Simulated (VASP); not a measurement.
Take SiC (zinc blende), without spin-orbit terms, in VASP with PAW potentials, and its band gap.

**Question.** One run gives 2.19 eV. Which level is it?
A) r2SCAN+rVV10 (own cell)
B) HSEsol (PBE cell)
C) PBEsol (starting cell)
D) B3LYP (PBE cell)

**Answer.** B, HSEsol (PBE cell).  The others give 1.24 (PBEsol (starting cell)), 1.69 (r2SCAN+rVV10 (own cell)), 3.00 (B3LYP (PBE cell)).

Only levels that ran to the end are used. Left out are those held back, those with too coarse a band path, GW runs whose mesh misses a band edge, hybrids' fits of cells that aren't cubic and levels without matching references; a question may draw on a part of the rest.

The compound is SiC in the zinc blende structure.
